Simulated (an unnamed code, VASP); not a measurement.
**MoS2: VASP beside the unnamed code**

One calculation is typed for both programs; each brings its own data sets. How far apart do they land? The cell is taken from a series of runs on this material, whose earlier steps may have relaxed, scaled, displaced or heated it; both programs get it as it stands.

Calculated with the unnamed code; plane waves, with VASP 6.6.1 beside it; PBE.

### Step 1. Starting point

The cell holds 3 atoms: 1 Mo and 2 S. Its edges and angles: a = 3.137 Å, b = 3.137 Å, c = 29.500 Å, α = 90.0°, β = 90.0°, γ = 120.0°. Vacuum lies along c.

### Step 2. The unnamed code: G0W0 gap, PBE

The unnamed code runs on its default PAW (the set named soft_2) files.

Quasiparticle shifts depend on high empty states and on the cores, so they are the hardest test of two PAW sets.

File input.yaml:

```yaml
crystal:
  lattice:
    - [3.1367688225, 0.0, 0.0]
    - [-1.5683844112, 2.7165214861, 0.0]
    - [0.0, 0.0, 29.5]
  atoms:
    - { symbol: Mo, position: [0.3333333333, 0.6666666667, 0.5] }
    - { symbol: S, position: [0.6666666667, 0.3333333333, 0.5535268813] }
    - { symbol: S, position: [0.6666666667, 0.3333333333, 0.4464731187] }
  periodic: [true, true, false]
kpoints:
  mp_grid: { grid: [6, 6, 1] }
hamiltonian:
  xc: pbe
scf:
  occupations: { method: fixed }
gw:
  n_empty_bands: 344
  ecut_chi: 70.0
  qp_bands: [v2, c2]
  qp_kpoints: band_edges
  screening: { model: contour_deformation }
```

The run is started by

```
$ dft run input.yaml --threads 3 --pin off --max-ram 92160MiB --backend cuda --devices 1 --max-vram 13GiB --events-out ev --progress --plain --runs-dir out
```

Numbers of over 12 decimals in the logs are rounded to 6 here.

The program printed:

```text
GPUs: using 1 of 1 available (devices: 1).
Engine: dft, x86_64-unknown-linux-gnu
Pseudopotentials: kind: paw
Pseudopotential: Mo, paw, valence charge 14, recommended cutoff 420 eV (normal), Mo.paw
Pseudopotential: S, paw, valence charge 6, recommended cutoff 420 eV (normal), S.paw
Functional definition: PBE
  parameter kappa = 0.804
  parameter beta = 0.066725
  exchange = pbe_x(kappa = kappa, mu = beta*pi^2/3)
  correlation = pbe_c(beta = beta)
device memory: the entry about to start is reckoned to put 1.9 GiB on a device that reports 54.2 GiB free (of which the cap on the GPU budget leaves the run 13.0 GiB)
GPU FFT provider: cuFFT
GPU libraries: cuBLAS 13.8.2, cuFFT 12.4.0, cuSOLVER 12.3.4
Crystal: 3 atoms, lattice volume = 251.372 Å³
Basis set: ecut = 420 eV, 4863 PW (Γ)
Bands: 17, of which v1, the nominal top of the filled ones, is band 13 counted from 1 (12 counted from 0)
Symmetry: 12 space group operations
Space group: P-6m2 (ITA 187), of the structure as read, at distance tolerance 6.3e-5 Å
k-points: 7 of 36 (time reversal used)
Non-local potential: Mo, projectors of the file, l = 0: 3, l = 1: 2, l = 2: 2, l = 3: 1
Non-local potential: S, projectors of the file, l = 0: 2, l = 1: 2, l = 2: 2
PAW form: soft (Blöchl's): semilocal exchange-correlation on the pseudo side does not see the compensation charge
PAW one-centre angular grid: Mo, 590 points (default); XC on 64 Gauss nodes
PAW one-centre angular grid: S, 110 points (default); XC on 64 Gauss nodes
Initial density: superposition of atomic densities (neutral atoms: chi_scale 0, normalization atom), corrected by the library's trained network
Initial wavefunctions: pseudopotential atomic-orbital guess
GPU buffer pool allocated for 115200 grid points (all kernels)
GPU transforms: local potential and band sums: pruned to the plane-wave sphere, on 24×24×200
Functional: x = pbe(κ = 0.804, μ = 0.219515), c = pbe(β = 0.066725)
SCF iter   1: F=—  HF=-6762.784328 eV  |F-HF|=—  |Δ(HF+E_count)|=         —  Δρ=2.59e-3  dr2=6.15e-3  ethr=1.77e-3  ⟨swp⟩=7.7  Hψ=827  notcnv=0  defer=13
preconditioner: auto → none  [insulator: Δε(μ)=1.854 eV  Ē_g=8.135 eV  n_scr=16 (ndim 8)  ℏωp=9.9 eV  f_vac=0.760  ε∞_Penn≈2.5]
SCF iter   2: F=—  HF=-6762.792276 eV  |F-HF|=—  |Δ(HF+E_count)|=   7.95e-3  Δρ=1.74e-3  dr2=1.12e-2  ethr=2.37e-5  ⟨swp⟩=4.3  Hψ=386  notcnv=0  defer=14
SCF iter   3: F=—  HF=-6762.793668 eV  |F-HF|=—  |Δ(HF+E_count)|=   1.39e-3  Δρ=1.46e-3  dr2=1.08e-2  ethr=2.37e-5  ⟨swp⟩=4.6  Hψ=272  notcnv=0  defer=14
SCF iter   4: F=—  HF=-6762.793114 eV  |F-HF|=—  |Δ(HF+E_count)|=   5.55e-4  Δρ=7.15e-4  dr2=6.33e-4  ethr=2.37e-5  ⟨swp⟩=2.9  Hψ=184  notcnv=0  defer=14
SCF iter   5: F=—  HF=-6762.793836 eV  |F-HF|=—  |Δ(HF+E_count)|=   7.22e-4  Δρ=8.06e-5  dr2=6.69e-6  ethr=2.43e-6  ⟨swp⟩=3.6  Hψ=275  notcnv=0  defer=14
SCF iter   6: F=—  HF=-6762.793851 eV  |F-HF|=—  |Δ(HF+E_count)|=   1.49e-5  Δρ=2.74e-5  dr2=7.76e-7  ethr=2.57e-8  ⟨swp⟩=3.6  Hψ=277  notcnv=0  defer=14
SCF iter   7: F=-6762.793851 eV  HF=-6762.793851 eV  |F-HF|=1.38e-8  |Δ(HF+E_count)|=   2.62e-7  Δρ=4.48e-6  dr2=8.08e-8  ethr=3.85e-10  ⟨swp⟩=9.6  Hψ=878  notcnv=0
SCF 1 converged in 7 iterations: F = -6762.793851 eV  dr2 = 8.08e-8
  greatest PAW one-centre occupation: 0.998 electrons in one spin orbital (limit 2), on the Mo atom at site 0 (counted from 0), in its partial waves of l = 0
device memory: the entry about to start is reckoned to put 2.7 GiB on a device that reports 50.8 GiB free (of which the cap on the GPU budget leaves the run 13.0 GiB)
NSCF: frozen V_eff on 7 k-points
the band table was solved once the SCF had ended and its energy, with any forces and stress, was formed, with the checks that follow a solve (1069 applications of the Hamiltonian). They found nothing against the state; the energy, forces and stress were not computed again (output.eigenvalues in the input reference)
device memory: the entry about to start is reckoned to put 5.9 GiB on a device that reports 44.7 GiB free (of which the cap on the GPU budget leaves the run 13.0 GiB)
NSCF: frozen V_eff on 7 k-points
G₀W₀ screening: q 1/7
[... further progress lines ...]
SCF converged after 7 iterations
Free energy (F): -6762.793851 eV
Harris-Foulkes:  -6762.793851 eV  (|F-HF|=1.38e-8)
Internal energy: -6762.793851 eV  (E = F + TS)
E sigma→0 (E₀):  -6762.793851 eV
Fermi energy:    -5.881122 eV
--- Per-component energies (eV) ---
  E_band       = -575.184623
  E_kinetic    = 656.522803
  E_local      = -44397.257104  (includes V_loc(G=0)·N_el)
  E_nonlocal   = 199.153552
  E_hartree    = 21762.492959
  E_xc         = -378.654838
  E_vxc        = -405.182750  (∫ρ·V_xc dr)
  E_paw        = -4401.560833  (= ΣΔE_a)
  E_vpaw       = -153.379863  (= ΣTr[D̂ρ^β])
  E_aug_tail   = 0.000039  (compensation charges beyond the density's cutoff)
  E_ewald      = 19796.509571
  E_smearing   = -0.000000  (= −TS)
  E_closure    = -0.000000  (closes the sum)
  Σ components = -6762.793851   (vs F -6762.793851, Δ=0.00e0)
--- Band table (eV; the first three rows and the last of 7) ---
  k-point 0: bands = [... 9 lower, -7.8264, -7.2759, -7.2759, -6.0630, -3.0158, -3.0158, -2.8080, -2.8080]
  k-point 1: bands = [... 9 lower, -7.9748, -7.8527, -7.0036, -6.2909, -3.6161, -3.2258, -3.2039, -2.4218]
  k-point 2: bands = [... 9 lower, -8.6826, -7.6188, -7.1119, -6.9222, -3.5779, -3.5626, -2.4325, -1.7182]
  k-point 6: bands = [... 9 lower, -9.4365, -8.8531, -8.1490, -5.8811, -4.0312, -2.9200, -2.2662, -0.8374]
--- G₀W₀: contour deformation, 6 samples at zero and on the imaginary axis and 2 off it, 36 q-points, 344 empty bands' worth ---
  eigenvalues of the whole cell's RPA ε∞ on this k-mesh (on a slab, of 1 + 4πα/V) = 1.1687, 3.9515, 3.9515; static W/v taken at q = 0 is 0.464418
  gw.qp_kpoints: band_edges: 7 of 7 stored k-points solved, in 1 pass; an edge of the gap read off the rows below is read off those points alone
    ik  band        ε_KS         Σx   Σc(E_QP)       V_xc       Z   E_QP_lin       E_QP  E_QP is
     0    12     -7.2759   -20.2796     1.5498   -18.7223  0.7199    -7.2834    -7.2834  root
     0    13     -6.0630   -18.5740     0.9805   -17.5363  0.7208    -6.1204    -6.1203  root
     0    14     -3.0158   -13.7365    -3.9776   -18.4952  0.7209    -2.2147    -2.2347  root
     0    15     -3.0158   -13.7365    -3.9776   -18.4952  0.7209    -2.2147    -2.2347  root
     1    12     -7.0036   -18.1545     2.1970   -15.6287  0.7230    -7.3355    -7.3324  root
     1    13     -6.2909   -19.2030     1.1360   -18.0327  0.7173    -6.3252    -6.3252  root
     1    14     -3.6161   -13.1784    -3.7257   -17.5825  0.7220    -2.9233    -2.9377  root
     1    15     -3.2258   -13.7982    -4.1425   -18.7526  0.7284    -2.3929    -2.4138  root
     2    12     -7.1119   -19.5357     2.0211   -17.3642  0.7164    -7.2631    -7.2624  root
     2    13     -6.9222   -18.8296     1.3878   -17.3538  0.7137    -7.0103    -7.0101  root
     2    14     -3.5779   -15.4403    -4.0249   -20.2905  0.7130    -2.7298    -2.7526  root
     2    15     -3.5626   -14.0882    -4.0339   -18.8691  0.7164    -2.7969    -2.8156  root
     3    12     -6.7357   -18.8124     1.9935   -16.6054  0.7235    -6.9504    -6.9492  root
     3    13     -6.5519   -18.1376     1.3816   -16.5663  0.7257    -6.7425    -6.7416  root
     3    14     -3.4751   -16.7390    -4.4101   -22.0676  0.7066    -2.5259    -2.5567  root
     3    15     -3.0032   -15.6007    -4.6069   -21.0329  0.6978    -2.1461    -2.1778  root
     4    12     -6.9637   -18.5894     2.3206   -15.9525  0.7206    -7.2828    -7.2799  root
     4    13     -6.6962   -19.8601     1.3387   -18.5238  0.7119    -6.6939    -6.6939  root
     4    14     -4.0089   -13.4283    -3.6158   -17.7291  0.7267    -3.3105    -3.3239  root
     4    15     -3.3376   -14.9696    -4.1966   -19.9681  0.7092    -2.5119    -2.5356  root
     5    12     -7.6854   -19.1031     2.5964   -16.2140  0.7051    -7.9811    -7.9781  root
     5    13     -6.3545   -19.2268     1.0718   -18.1345  0.7199    -6.3751    -6.3751  root
     5    14     -3.6000   -15.2766    -3.9029   -19.9621  0.7145    -2.7972    -2.8173  root
     5    15     -2.9383   -15.9130    -4.6965   -21.4669  0.6983    -2.0474    -2.0808  root
     6    12     -8.1490   -19.9230     2.8151   -16.8720  0.6875    -8.3874    -8.3851  root
     6    13     -5.8811   -19.3326     0.5609   -18.8291  0.7219    -5.8238    -5.8237  root
     6    14     -4.0312   -16.1301    -3.6939   -20.6431  0.7186    -3.1927    -3.2121  root
     6    15     -2.9200   -12.6561    -4.3161   -17.7571  0.7239    -2.1139    -2.1350  root
```

Wall time 25 s (1 × NVIDIA H100 80GB HBM3 (shared by up to 6 runs) with 3 threads of AMD EPYC 7R13 (Zen 3), shared host); peak memory 1.4 GiB.

Reading the cycles: dr2 is the Hartree energy of the density residual (eV), the measure of convergence; HF is the Harris–Foulkes estimate of the energy, which meets the free energy F at convergence.

(Part 1 of 2 ends here.)

[Lines on the potential files, build, host, timing and source positions are cut from VASP's logs without a mark.]

[Logs are printed without paths, hosts, clocks, repeated set-up lines and the standing remarks that a program may print on its own settings, such as how far it seeks lower states.]

[Hosts, paths, dates, database ids (printed as entryN), source tags and the programs' standing remarks are cut or masked in the printed files.]

[VASP runs that did not converge can be left out without a line of their own.]
